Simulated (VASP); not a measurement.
These are PBEsol GGA, VASP's PBE PAW potentials (set 64) (plane waves; VASP) values and carry that method's errors.

The input files of a VASP run:

**KPOINTS**
```
Regular mesh
0
G
3 3 2
```

### INCAR
```
ISIF = 2
LREAL = .False.
SYSTEM = ErBi2ClO4
GGA = PS   ! PBEsol
SIGMA = 0.136
ENCUT = 400
EDIFF = 1E-6   ! SCF stop (eV)
ISPIN = 2
LCHARG = .False.
LORBIT = 11   ! lm-projected
LWAVE = .False.
NELM = 100   ! most electronic steps
LASPH = .True.   ! aspherical one-centre terms
LMAXMIX = 6   ! l cut-off of mixed one-centre charges
PREC = Accurate
MAGMOM = 3.0 0.0 0.0 0.0 0.0 0.0 0.0 0.0
ISMEAR = 0   ! Gaussian
ALGO = Normal
```

**POSCAR**
```
ErBi2ClO4
3.84130
  1.0000000000   0.0000000000   0.0000000000
  0.0000000000   1.0000000000   0.0000000000
  0.0000000000   0.0000000000   2.3109364017
Er O Bi Cl
1 4 2 1
Cartesian
  0.0000000000   0.0000000000   0.0000000000
  0.5000000000   0.0000000000   1.9596740687
  0.0000000000   0.5000000000   1.9596740687
  0.5000000000   0.0000000000   0.3512623331
  0.0000000000   0.5000000000   0.3512623331
  0.5000000000   0.5000000000   1.6629498347
  0.5000000000   0.5000000000   0.6479865670
  0.0000000000   0.0000000000   1.1554682009
```

POTCAR, in this order: Er O Bi_d Cl (PBE.64 set). Program: vasp_std.

Output

OUTCAR:
```
 ion  position               nearest neighbor table
   1  0.000  0.000  0.000-   2 2.35   3 2.35   4 2.35   5 2.35   3 2.35   5 2.35   2 2.35   4 2.35
                             6 3.68   7 3.68   6 3.68   7 3.68   6 3.68   7 3.68   6 3.68   7 3.68
   2  0.500  0.000  0.848-   6 2.23   6 2.23   1 2.35   1 2.35
   3  0.000  0.500  0.848-   6 2.23   6 2.23   1 2.35   1 2.35
   4  0.500  0.000  0.152-   7 2.23   7 2.23   1 2.35   1 2.35
   5  0.000  0.500  0.152-   7 2.23   7 2.23   1 2.35   1 2.35
   6  0.500  0.500  0.720-   2 2.23   3 2.23   2 2.23   3 2.23   1 3.68   1 3.68   1 3.68   1 3.68
                             7 3.90
   7  0.500  0.500  0.280-   4 2.23   5 2.23   4 2.23   5 2.23   1 3.68   1 3.68   1 3.68   1 3.68
                             6 3.90
   8  0.000  0.000  0.500-
  LATTYP: Found a simple tetragonal cell.
 ALAT       =     3.8413000000
 C/A-ratio  =     2.3109364017
 Subroutine PRICEL returns:
 Original cell was already a primitive cell.
 Subroutine GETGRP returns: Found 16 space group operations
The static configuration has the point symmetry D_4h.
The dynamic configuration has the point symmetry D_4h.
The overall configuration has the point symmetry D_4h.
 Subroutine INISYM returns: Found 16 space group operations
 Subroutine IBZKPT returns following result:
 Found      6 irreducible k-points:

 Following reciprocal coordinates:
            Coordinates               Weight
  0.000000  0.000000  0.000000      1.000000
  0.333333  0.000000  0.000000      4.000000
  0.333333  0.333333  0.000000      4.000000
  0.000000  0.000000  0.500000      1.000000
  0.333333  0.000000  0.500000      4.000000
  0.333333  0.333333  0.500000      4.000000
   k-points           NKPTS =      6   k-points in BZ     NKDIM =      6   number of bands    NBANDS=     51
   number of dos      NEDOS =    301   number of ions     NIONS =      8
   total plane-waves  NPLWV =  47040
   dimension x,y,z NGX =    28 NGY =   28 NGZ =   60
   dimension x,y,z NGXF=    56 NGYF=   56 NGZF=  120
   ions per type =               1   4   2   1
   PREC   = accura    normal or accurate (medium, high low for compatibility)
   ISTART =      0    job   : 0-new  1-cont  2-samecut
   ICHARG =      2    charge: 1-file 2-atom 10-const
   ISPIN  =      2    spin polarized calculation?
   LNONCOLLINEAR =      F non collinear calculations
   LSORBIT =      F    spin-orbit coupling
   INIWAV =      1    electr: 0-lowe 1-rand  2-diag
   ENCUT  =  400.0 eV  29.40 Ry    5.42 a.u.   6.26  6.26 14.48*2*pi/ulx,y,z
   NELM   =    100;   NELMIN=  2; NELMDL= -5     # of ELM steps
   EDIFF  = 0.1E-05   stopping-criterion for ELM
   LREAL  =      F    real-space projection
   NLSPLINE    = F    spline interpolate recip. space projectors
   LMAXMIX     =    6 max onsite mixed and CHGCAR
   VOSKOWN=      0    Vosko Wilk Nusair interpolation
   EDIFFG = 0.1E-04   stopping-criterion for IOM
   NSW    =      0    number of steps for IOM
   NBLOCK =      1;   KBLOCK =      1    inner block; outer block
   IBRION =     -1    ionic relax: 0-MD 1-quasi-New 2-CG
   NFREE  =      0    steps in history (QN), initial steepest desc. (CG)
   ISIF   =      2    stress and relaxation
   ISYM   =      2    0-nonsym 1-usesym 2-fastsym
   TEIN   =    0.0    initial temperature
   TEBEG  =    0.0;   TEEND  =   0.0 temperature during run
   SMASS  =  -3.00    Nose mass-parameter (am)
   PSTRESS=    0.0 pullay stress
   NELECT =      83.0000    total number of electrons
   EFERMI =   0.00;   METHOD = LEGACY
   ISMEAR =     0;   SIGMA  =   0.14  broadening in eV -4-tet -1-fermi 0-gaus
   IALGO  =     38    algorithm
   LDIAG  =      T    sub-space diagonalisation (order eigenvalues)
   IMIX   =      4    mixing-type and parameters
     AMIX     =   0.40;   BMIX     =  1.00
     AMIX_MAG =   1.60;   BMIX_MAG =  1.00
     AMIN     =   0.10
   GGA     = PS    functional components
   VOSKOWN =     0    Vosko Wilk Nusair interpolation
...
```

File OSZICAR:
```
       N       E                     dE             d eps       ncg     rms          rms(c)
DAV:   1     0.924496154594E+03    0.92450E+03   -0.32703E+04  2131   0.549E+03
DAV:   2     0.147442516849E+03   -0.77705E+03   -0.72138E+03  1766   0.912E+02
DAV:   3    -0.367745268120E+02   -0.18422E+03   -0.17069E+03  1810   0.285E+02
DAV:   4    -0.578455914135E+02   -0.21071E+02   -0.20550E+02  1792   0.979E+01
DAV:   5    -0.611069827256E+02   -0.32614E+01   -0.32351E+01  2400   0.363E+01    0.739E+01
DAV:   6    -0.560162594857E+02    0.50907E+01   -0.50262E+01  2258   0.111E+02    0.168E+02
DAV:   7    -0.795786400286E+02   -0.23562E+02   -0.29384E+01  1960   0.277E+02    0.383E+02
DAV:   8    -0.549968701612E+02    0.24582E+02   -0.49986E+01  1888   0.207E+02    0.178E+02
DAV:   9    -0.522946753093E+02    0.27022E+01   -0.43050E+01  1984   0.648E+01    0.129E+02
DAV:  10    -0.579541131376E+02   -0.56594E+01   -0.20308E+01  2360   0.169E+02    0.667E+01
DAV:  11    -0.527586947771E+02    0.51954E+01   -0.30870E+01  1872   0.572E+01    0.296E+01
DAV:  12    -0.536600706234E+02   -0.90138E+00   -0.18383E+00  2216   0.439E+01    0.423E+01
DAV:  13    -0.541982548258E+02   -0.53818E+00   -0.97711E-01  2248   0.102E+01    0.447E+01
DAV:  14    -0.531736361783E+02    0.10246E+01   -0.71960E-01  2200   0.184E+01    0.378E+01
DAV:  15    -0.530926725157E+02    0.80964E-01   -0.41281E-01  2088   0.164E+01    0.340E+01
DAV:  16    -0.527197892262E+02    0.37288E+00   -0.49969E-01  2144   0.293E+01    0.293E+01
DAV:  17    -0.527901935279E+02   -0.70404E-01   -0.21360E-01  2360   0.882E+00    0.255E+01
DAV:  18    -0.527918449326E+02   -0.16514E-02   -0.63861E-02  2258   0.143E+00    0.244E+01
DAV:  19    -0.527880263558E+02    0.38186E-02   -0.70088E-03  2280   0.386E+00    0.232E+01
DAV:  20    -0.528059153274E+02   -0.17889E-01   -0.40905E-02  1952   0.129E+01    0.148E+01
DAV:  21    -0.528422743285E+02   -0.36359E-01   -0.53701E-02  2200   0.115E+01    0.911E+00
DAV:  22    -0.528554306614E+02   -0.13156E-01   -0.28358E-02  2272   0.252E+00    0.794E+00
DAV:  23    -0.528579515210E+02   -0.25209E-02   -0.69780E-03  2318   0.388E-01    0.801E+00
DAV:  24    -0.528555433113E+02    0.24082E-02   -0.34940E-03  2240   0.120E+00    0.763E+00
DAV:  25    -0.528603373452E+02   -0.47940E-02   -0.73709E-04  2280   0.989E-01    0.736E+00
DAV:  26    -0.528546534013E+02    0.56839E-02   -0.62434E-04  2280   0.117E+00    0.733E+00
DAV:  27    -0.528433267447E+02    0.11327E-01   -0.22023E-03  2136   0.225E+00    0.686E+00
DAV:  28    -0.528283125420E+02    0.15014E-01   -0.37776E-03  2064   0.311E+00    0.617E+00
DAV:  29    -0.528218703547E+02    0.64422E-02   -0.41995E-03  2392   0.210E+00    0.578E+00
DAV:  30    -0.528217117332E+02    0.15862E-03   -0.11833E-03  2110   0.286E-01    0.569E+00
DAV:  31    -0.528222473806E+02   -0.53565E-03   -0.15499E-04  2392   0.252E-01    0.574E+00
DAV:  32    -0.528230740747E+02   -0.82669E-03   -0.41360E-05  2184   0.266E-01    0.572E+00
DAV:  33    -0.528215819951E+02    0.14921E-02   -0.87337E-05  2016   0.452E-01    0.599E+00
DAV:  34    -0.528151884904E+02    0.63935E-02   -0.28800E-03  1992   0.228E+00    0.421E+00
DAV:  35    -0.528079464499E+02    0.72420E-02   -0.17727E-03  2144   0.236E+00    0.322E+00
DAV:  36    -0.528034391504E+02    0.45073E-02   -0.20771E-03  2336   0.137E+00    0.304E+00
DAV:  37    -0.527971728784E+02    0.62663E-02   -0.26892E-03  2224   0.214E+00    0.192E+00
DAV:  38    -0.527942659180E+02    0.29070E-02   -0.20821E-03  2376   0.133E+00    0.174E+00
DAV:  39    -0.527940736605E+02    0.19226E-03   -0.89532E-04  2320   0.494E-01    0.193E+00
DAV:  40    -0.527929100615E+02    0.11636E-02   -0.27483E-04  2320   0.680E-01    0.195E+00
DAV:  41    -0.527898244108E+02    0.30857E-02   -0.62837E-04  2128   0.159E+00    0.172E+00
DAV:  42    -0.527871369741E+02    0.26874E-02   -0.82109E-04  2208   0.153E+00    0.147E+00
DAV:  43    -0.527847050904E+02    0.24319E-02   -0.10825E-03  2208   0.180E+00    0.131E+00
DAV:  44    -0.527831422427E+02    0.15628E-02   -0.11194E-03  2352   0.131E+00    0.101E+00
DAV:  45    -0.527826438015E+02    0.49844E-03   -0.87679E-04  2392   0.569E-01    0.100E+00
DAV:  46    -0.527819725129E+02    0.67129E-03   -0.22698E-04  2232   0.781E-01    0.722E-01
DAV:  47    -0.527815114368E+02    0.46108E-03   -0.22979E-04  2352   0.625E-01    0.612E-01
DAV:  48    -0.527805706487E+02    0.94079E-03   -0.93886E-04  2096   0.191E+00    0.424E-01
DAV:  49    -0.527805312861E+02    0.39363E-04   -0.69521E-04  2296   0.382E-01    0.329E-01
DAV:  50    -0.527804914801E+02    0.39806E-04   -0.17295E-04  2352   0.246E-01    0.242E-01
DAV:  51    -0.527804384038E+02    0.53076E-04   -0.12956E-04  2320   0.446E-01    0.286E-01
DAV:  52    -0.527804948923E+02   -0.56488E-04   -0.10792E-04  2264   0.392E-01    0.245E-01
DAV:  53    -0.527804941088E+02    0.78346E-06   -0.23482E-05  1881   0.439E-02    0.185E-01
DAV:  54    -0.527804912842E+02    0.28246E-05   -0.21102E-06   950   0.299E-02    0.167E-01
DAV:  55    -0.527804242882E+02    0.66996E-04   -0.10490E-04  1968   0.647E-01    0.185E-01
DAV:  56    -0.527804223382E+02    0.19500E-05   -0.44887E-05  2360   0.225E-01    0.159E-01
DAV:  57    -0.527804245558E+02   -0.22176E-05   -0.20296E-05  1784   0.427E-02    0.173E-01
DAV:  58    -0.527804247325E+02   -0.17670E-06   -0.13603E-06   879   0.157E-02
   1 F= -.52780425E+02 E0= -.52743782E+02  d E =-.732850E-01  mag=     3.0028
```

OUTCAR:
```
------------------------ aborting loop because EDIFF is reached ----------------------------------------
  FORCE on cell =-STRESS in cart. coord.  units (eV):
  Direction    XX          YY          ZZ          XY          YZ          ZX
  --------------------------------------------------------------------------------------
  Total       -3.2824987     -3.2824987     -3.2970593      0.0000000      0.0000000      0.0000000
  in kB      -40.1506395    -40.1506395    -40.3287410      0.0000000      0.0000000      0.0000000
  external PRESSURE =     -40.2100066 kB  Pullay stress =       0.0000000 kB
  volume of cell :      130.99
      direct lattice vectors                 reciprocal lattice vectors
     3.841300000  0.000000000  0.000000000     0.260328535  0.000000000  0.000000000
     0.000000000  3.841300000  0.000000000     0.000000000  0.260328535  0.000000000
     0.000000000  0.000000000  8.877000000     0.000000000  0.000000000  0.112650670
 POSITION                                       TOTAL-FORCE (eV/Angst)
 -----------------------------------------------------------------------------------
      0.00000      0.00000      0.00000        -0.000000     -0.000000     -0.000000
      1.92065      0.00000      7.52770        -0.000000     -0.000000     -0.229923
      0.00000      1.92065      7.52770         0.000000      0.000000     -0.229923
      1.92065      0.00000      1.34930         0.000000     -0.000000      0.229923
      0.00000      1.92065      1.34930        -0.000000     -0.000000      0.229923
      1.92065      1.92065      6.38789        -0.000000      0.000000      0.253397
      1.92065      1.92065      2.48911         0.000000     -0.000000     -0.253397
      0.00000      0.00000      4.43850        -0.000000     -0.000000     -0.000000
 -----------------------------------------------------------------------------------
    total drift:                                0.000000      0.000000      0.000000
  FREE ENERGIE OF THE ION-ELECTRON SYSTEM (eV)
  ---------------------------------------------------
  free  energy   TOTEN  =       -52.7804247325 eV

  energy  without entropy=      -52.7071397304  energy(sigma->0) =      -52.74378223

 total charge

# of ion       s       p       d       f       tot
--------------------------------------------------
    1        2.068   5.825   0.449  11.124  19.466
    2        1.591   3.447   0.000   0.000   5.038
    3        1.591   3.447   0.000   0.000   5.038
    4        1.591   3.447   0.000   0.000   5.038
    5        1.591   3.447   0.000   0.000   5.038
    6        1.585   0.967  10.033   0.000  12.586
    7        1.585   0.967  10.033   0.000  12.586
    8        1.589   3.483   0.000   0.000   5.072
--------------------------------------------------
tot         13.192  25.033  20.515  11.124  69.863

 magnetization (x)

# of ion       s       p       d       f       tot
--------------------------------------------------
    1        0.000  -0.020   0.017   2.829   2.826
    2        0.001   0.030   0.000   0.000   0.031
    3        0.001   0.030   0.000   0.000   0.031
    4        0.001   0.030   0.000   0.000   0.031
    5        0.001   0.030   0.000   0.000   0.031
    6        0.001  -0.000   0.000   0.000   0.001
    7        0.001  -0.000   0.000   0.000   0.001
    8        0.000   0.002   0.000   0.000   0.002
--------------------------------------------------
tot          0.007   0.102   0.017   2.829   2.954
```
(Selected blocks of OUTCAR.)

OUTCAR:
```
 val. band max:        5.4294131121   @ k =   0.3333   0.0000   0.5000

 cond. band min:       5.4676720820   @ k =   0.3333   0.0000   0.5000


 Fermi energy:         5.4350983682

 spin component 1

 k-point     1 :       0.0000    0.0000    0.0000
  band No.  band energies     occupation
      1     -43.3882      1.00000
      2     -17.7211      1.00000
      3     -17.6888      1.00000
      4     -17.6838      1.00000
      5     -17.5190      1.00000
      6     -17.5181      1.00000
      7     -17.5181      1.00000
      8     -17.4938      1.00000
      9     -17.4938      1.00000
     10     -17.4877      1.00000
     11     -17.4124      1.00000
     12     -17.4119      1.00000
     13     -17.2092      1.00000
     14     -17.2092      1.00000
     15     -13.8276      1.00000
     16     -12.9233      1.00000
     17     -11.5699      1.00000
     18     -11.2086      1.00000
     19      -9.7609      1.00000
     20      -4.1565      1.00000
     21      -3.9274      1.00000
     22      -0.0003      1.00000
     23      -0.0003      1.00000
     24       0.2645      1.00000
     25       0.2645      1.00000
     26       1.5701      1.00000
     27       1.6426      1.00000
     28       2.1383      1.00000
     29       2.2033      1.00000
     30       2.3818      1.00000
     31       2.5738      1.00000
     32       2.5738      1.00000
     33       2.6181      1.00000
     34       2.6181      1.00000
     35       3.1134      1.00000
     36       3.1134      1.00000
     37       3.3021      1.00000
     38       3.3021      1.00000
     39       3.3557      1.00000
     40       3.8115      1.00000
     41       3.9696      1.00000
     42       3.9696      1.00000
     43       4.1945      1.00000
     44       5.6306      0.02101
     45       8.3354      0.00000
     46       9.8580      0.00000
     47       9.8580      0.00000
     48      10.1441      0.00000
     49      10.5044      0.00000
...
```

At this cut-off the stress carries a Pulay error, which pulls relaxed volumes low. The moments were started parallel, and other spin orders were not tried in this run. Unless said otherwise, spin-orbit coupling is left out, though it shifts the bands of the heavy elements here.

The structure comes from a measured ErBi2ClO4 entry of the Crystallography Open Database, whose conditions weren't checked. The cell was not relaxed at this level. The k-mesh is coarse (spacing up to 0.55 per Å, 2π included), so the numbers may not be converged in it. The run ends metallic: the band maximum and minimum printed are only the levels of this mesh on either side of the Fermi energy, not the edges of a gap. No Hubbard U was put on the Er 4f shell, and plain GGAs tend to leave such open 4f shells at the Fermi level, so the metallic state shouldn't be taken as a property of the real compound.
